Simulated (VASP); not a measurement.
A convergence study with VASP on TiC (rock salt): one setting is varied, all else stays as given below, so the limit is that of these other settings.

```
TiC
1.0
    0.00000     2.16500     2.16500
    2.16500     0.00000     2.16500
    2.16500     2.16500     0.00000
Ti C
1 1
Direct
  0.00000   0.00000   0.00000
  0.50000   0.50000   0.50000
```

These are PBEsol GGA, VASP's PBE PAW potentials (set 64) (plane waves; VASP) values and carry that method's errors. The tightest run used: 700 eV cut-off, 20×20×20 Monkhorst-Pack mesh, first-order Methfessel-Paxton smearing of 0.10 eV, potentials Ti_sv C.

```
setting     E (eV/atom)  pressure (GPa)  irreducible k-points
----------  -----------  --------------  --------------------
1×1×1 mesh       0.3142          124.58                     1
2×2×2 mesh      -9.9835           -6.19                     2
3×3×3 mesh      -9.7863           -5.23                     4
4×4×4 mesh      -9.8856           -6.19                    10
5×5×5 mesh      -9.8762           -6.59                    10
6×6×6 mesh      -9.8925           -6.31                    28
```

### Question
These are the cheaper rows. Estimate the results at 20×20×20 mesh, and how far the last row shown lies from them.

### Answer

| quantity | tightest run | last row shown is off by |
|---|---|---|
| E (eV/atom) | -9.8978 | 0.0054 |
| pressure (GPa) | -6.37 | 0.06 |

The compound is TiC in the rock salt structure. The cell was not relaxed at this level.
